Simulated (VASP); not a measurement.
A VASP calculation is set up with these files.

KPOINTS:
```
Automatic mesh
0
Gamma
6 6 6
0 0 0
```

### POSCAR
```
GaAs
1
    0.0000000000     2.8250000000     2.8250000000
    2.8250000000     0.0000000000     2.8250000000
    2.8250000000     2.8250000000     0.0000000000
Ga As
1 1
Cartesian
  0.0000000000   0.0000000000   0.0000000000
  0.2500000000   0.2500000000   0.2500000000
```

**INCAR**
```
SYSTEM = GaAs
PREC = Accurate
ENCUT = 400
EDIFF = 1E-6
NELM = 100
ALGO = Normal
LREAL = .FALSE.
LASPH = .TRUE.
ISMEAR = 0
SIGMA = 0.05
GGA = PE
LMAXMIX = 4
LWAVE = .FALSE.
LCHARG = .FALSE.
ISIF = 2
```

POTCAR, in this order: Ga_d As (PBE.64 set). Program: vasp_std.

Q: Does this input run properly? What does VASP do?

A: There is a fault: fractional coordinates stand under the word Cartesian. The run ends without an error. Against the sound run, the energy per atom (σ→0) goes up by 495.928 eV/atom; the pressure rises by 2384.69 GPa; the band gap increases by 3.00 eV.

standard output:
```
 POSCAR found type information on POSCAR GaAs
 POSCAR found :  2 types and       2 ions
 Reading from existing POTCAR
 Reading from existing POTCAR
 LDA part: xc-table for (Slater+PW92), standard interpolation

 -----------------------------------------------------------------------------
|                                                                             |
|           W    W    AA    RRRRR   N    N  II  N    N   GGGG   !!!           |
|           W    W   A  A   R    R  NN   N  II  NN   N  G    G  !!!           |
|           W    W  A    A  R    R  N N  N  II  N N  N  G       !!!           |
|           W WW W  AAAAAA  RRRRR   N  N N  II  N  N N  G  GGG   !            |
|           WW  WW  A    A  R   R   N   NN  II  N   NN  G    G                |
|           W    W  A    A  R    R  N    N  II  N    N   GGGG   !!!           |
|                                                                             |
|     The distance between some ions is very small. Please check the          |
|     nearest-neighbor list in the OUTCAR file.                               |
|     I HOPE YOU KNOW WHAT YOU ARE DOING!                                     |
|                                                                             |
 -----------------------------------------------------------------------------

 POSCAR, INCAR and KPOINTS ok, starting setup
 WAVECAR not read
 entering main loop
       N       E                     dE             d eps       ncg     rms          rms(c)
DAV:   1     0.108725553849E+04    0.10873E+04   -0.11171E+04   840   0.235E+03
DAV:   2     0.984677298977E+03   -0.10258E+03   -0.99417E+02   907   0.444E+02
DAV:   3     0.978279290140E+03   -0.63980E+01   -0.63671E+01  1037   0.828E+01
DAV:   4     0.978072544984E+03   -0.20675E+00   -0.20662E+00  1053   0.158E+01
DAV:   5     0.978061491184E+03   -0.11054E-01   -0.11054E-01  1187   0.338E+00    0.131E+02
DAV:   6     0.981678098162E+03    0.36166E+01   -0.12233E+00  1137   0.170E+01    0.832E+01
DAV:   7     0.983566991059E+03    0.18889E+01   -0.25421E+00  1022   0.238E+01    0.109E+00
DAV:   8     0.983632112891E+03    0.65122E-01   -0.29756E-01   847   0.905E+00    0.473E-01
DAV:   9     0.983630997673E+03   -0.11152E-02   -0.29775E-02   995   0.198E+00    0.446E-01
DAV:  10     0.983631775271E+03    0.77760E-03   -0.40175E-03  1079   0.972E-01    0.436E-01
DAV:  11     0.983631911224E+03    0.13595E-03   -0.48326E-04  1109   0.244E-01    0.319E-02
DAV:  12     0.983631906634E+03   -0.45901E-05   -0.37258E-05  1224   0.609E-02    0.793E-03
DAV:  13     0.983631907063E+03    0.42871E-06   -0.11148E-06   751   0.121E-02
   1 F= 0.98363191E+03 E0= 0.98363191E+03  d E =-.170161E-18
```

OUTCAR:
```
------------------------ aborting loop because EDIFF is reached ----------------------------------------
  FORCE on cell =-STRESS in cart. coord.  units (eV):
  Direction    XX          YY          ZZ          XY          YZ          ZX
  --------------------------------------------------------------------------------------
  Total      672.0842299    672.0842299    672.0842299    670.6034514    670.6034514    670.6034514
  in kB    23880.8035105  23880.8035105  23880.8035105  23828.1878125  23828.1878125  23828.1878125
  external PRESSURE =   23880.8035105 kB  Pullay stress =       0.0000000 kB
  volume of cell :       45.09
      direct lattice vectors                 reciprocal lattice vectors
     0.000000000  2.825000000  2.825000000    -0.176991150  0.176991150  0.176991150
     2.825000000  0.000000000  2.825000000     0.176991150 -0.176991150  0.176991150
     2.825000000  2.825000000  0.000000000     0.176991150  0.176991150 -0.176991150
  FREE ENERGIE OF THE ION-ELECTRON SYSTEM (eV)
  ---------------------------------------------------
  free  energy   TOTEN  =       983.6319070630 eV

  energy  without entropy=      983.6319070630  energy(sigma->0) =      983.63190706
```
(Selected blocks of OUTCAR.)

To mend it, correct POSCAR.
**POSCAR**
```
GaAs
1
    0.0000000000     2.8250000000     2.8250000000
    2.8250000000     0.0000000000     2.8250000000
    2.8250000000     2.8250000000     0.0000000000
Ga As
1 1
Direct
  0.0000000000   0.0000000000   0.0000000000
  0.2500000000   0.2500000000   0.2500000000
```
The mended run (PBE GGA, plane waves, VASP's PBE PAW potentials (set 64)) converges, and its OSZICAR ends with
```
   1 F= -.82238594E+01 E0= -.82238594E+01  d E =-.140983E-10
```

The compound is GaAs in the zinc blende structure. The cell was not relaxed at this level, atoms are displaced from their ideal sites.
